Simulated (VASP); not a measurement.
These are PBEsol GGA, VASP's PBE PAW potentials (set 64) (plane waves; VASP) values and carry that method's errors.

A VASP calculation is set up with these files.

File KPOINTS:
```
Automatic mesh
0
Gamma
6 6 4
0 0 0
```

### INCAR
```
SYSTEM = ZnSe
PREC = Accurate
ENCUT = 400
EDIFF = 1E-6
NELM = 100
ALGO = Normal
LREAL = .FALSE.
LASPH = .TRUE.
ISMEAR = 0
SIGMA = 0.05
GGA = PS
LMAXMIX = 4
LWAVE = .TRUE.
LCHARG = .FALSE.
LORBIT = 11
ISIF = 2
```

### KPOINTS_OPT
```
k-points along high-symmetry lines
15
Line-mode
Reciprocal
  0.000000   0.000000   0.000000 ! GAMMA
  0.500000   0.500000   0.000000 ! S

  0.000000   0.000000   0.000000 ! GAMMA
  0.000000   0.000000   0.500000 ! Z

  0.000000   0.000000   0.000000 ! GAMMA
  0.500000   0.000000   0.000000 ! X

  0.000000   0.000000   0.000000 ! GAMMA
  0.000000   0.500000   0.000000 ! Y

  0.000000   0.000000   0.000000 ! GAMMA
  0.500000   0.000000   0.500000 ! U

  0.000000   0.000000   0.000000 ! GAMMA
  0.000000   0.500000   0.500000 ! T

  0.500000   0.500000   0.000000 ! S
  0.500000   0.500000   0.500000 ! R

  0.000000   0.000000   0.500000 ! Z
  0.500000   0.500000   0.500000 ! R
```

**POSCAR**
```
ZnSe
1
    3.9077075460     0.0000000000     0.0000000000
    0.0000000000     3.9077075460     0.0000000000
    0.0000000000     0.0000000000     5.7732431857
Zn Se
2 2
Direct
  0.0000000000   0.0000000000   0.0000000000
  0.5000000000   0.5000000000   0.5000000000
  0.5000000000   0.0000000000   0.2500000000
  0.0000000000   0.5000000000   0.7500000000
```

POTCAR, in this order: Zn Se (PBE.64 set). Program: vasp_std.

Output

### OSZICAR
```
       N       E                     dE             d eps       ncg     rms          rms(c)
DAV:   1     0.198839856877E+03    0.19884E+03   -0.14895E+04  1320   0.157E+03
DAV:   2     0.264218707457E+01   -0.19620E+03   -0.19162E+03  1386   0.323E+02
DAV:   3    -0.138654449590E+02   -0.16508E+02   -0.16423E+02  1584   0.993E+01
DAV:   4    -0.141322390753E+02   -0.26679E+00   -0.26658E+00  1446   0.132E+01
DAV:   5    -0.141345301294E+02   -0.22911E-02   -0.22908E-02  1560   0.116E+00    0.733E+00
DAV:   6    -0.135314886981E+02    0.60304E+00   -0.17811E+00  1678   0.399E+01    0.557E+00
DAV:   7    -0.135257458819E+02    0.57428E-02   -0.10571E+00  1380   0.650E+00    0.224E+00
DAV:   8    -0.135203366721E+02    0.54092E-02   -0.27482E-02  1710   0.266E+00    0.695E-01
DAV:   9    -0.135194424681E+02    0.89420E-03   -0.78914E-03  1628   0.175E+00    0.109E-01
DAV:  10    -0.135194527298E+02   -0.10262E-04   -0.64201E-04  1552   0.364E-01    0.656E-02
DAV:  11    -0.135195224769E+02   -0.69747E-04   -0.23931E-04  1714   0.177E-01    0.150E-02
DAV:  12    -0.135195183072E+02    0.41697E-05   -0.84534E-05  1770   0.173E-01    0.496E-03
DAV:  13    -0.135195194837E+02   -0.11765E-05   -0.88468E-06  1428   0.300E-02    0.293E-03
DAV:  14    -0.135195191836E+02    0.30004E-06   -0.93186E-07   932   0.135E-02
   1 F= -.13519519E+02 E0= -.13519519E+02  d E =-.743790E-13
       N       E                     dE             ncg
       N       E                     dE             ncg
       N       E                     dE             ncg
       N       E                     dE             ncg
```

File OUTCAR:
```
------------------------ aborting loop because EDIFF is reached ----------------------------------------
  FORCE on cell =-STRESS in cart. coord.  units (eV):
  Direction    XX          YY          ZZ          XY          YZ          ZX
  --------------------------------------------------------------------------------------
  Total        0.8217282      0.8217282     -0.1449803      0.0000000      0.0000000      0.0000000
  in kB       14.9339545     14.9339545     -2.6348486      0.0000000      0.0000000      0.0000000
  external PRESSURE =       9.0776868 kB  Pullay stress =       0.0000000 kB
  volume of cell :       88.16
      direct lattice vectors                 reciprocal lattice vectors
     3.907707546  0.000000000  0.000000000     0.255904514  0.000000000  0.000000000
     0.000000000  3.907707546  0.000000000     0.000000000  0.255904514  0.000000000
     0.000000000  0.000000000  5.773243186     0.000000000  0.000000000  0.173212866
  FREE ENERGIE OF THE ION-ELECTRON SYSTEM (eV)
  ---------------------------------------------------
  free  energy   TOTEN  =       -13.5195191836 eV

  energy  without entropy=      -13.5195191836  energy(sigma->0) =      -13.51951918

 total charge

# of ion       s       p       d       tot
------------------------------------------
    1        0.545   0.475   9.786  10.806
    2        0.545   0.475   9.786  10.806
    3        1.437   2.430   0.033   3.900
    4        1.437   2.430   0.033   3.900
--------------------------------------------------
tot          3.963   5.810  19.639  29.412
```
(Selected blocks of OUTCAR.)

The compound is ZnSe in the zinc blende structure. This cell is a film held at an in-plane strain of -2 % and -2 %.
